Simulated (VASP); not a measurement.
Energy against volume of ZrN (rock salt). These are MS2 meta-GGA, VASP's PBE PAW potentials (set 64) (plane waves; VASP) values and carry that method's errors. Numerical set-up: 520 eV cut-off, 14×14×14 Γ-centred mesh, first-order Methfessel-Paxton smearing of 0.10 eV, potentials Zr_sv N.

```csv
V (Å³/atom),E (eV/atom)
11.605,-11.24812
11.964,-11.25862
12.323,-11.25121
12.682,-11.22850
```

**Question.** Fit these four points and predict the energy of the run at 11.246 Å³/atom.

**Answer.** A cubic in V^(−2/3), the third-order Birch-Murnaghan form, passes through the four points with V0 = 11.99 Å³/atom and B0 = 264 GPa, and gives -11.2166 eV/atom there. The run gave -11.2166 eV/atom, +0.0 meV/atom from the fit; all five points give B0 = 264 GPa.

The compound is ZrN in the rock salt structure. It was relaxed first.
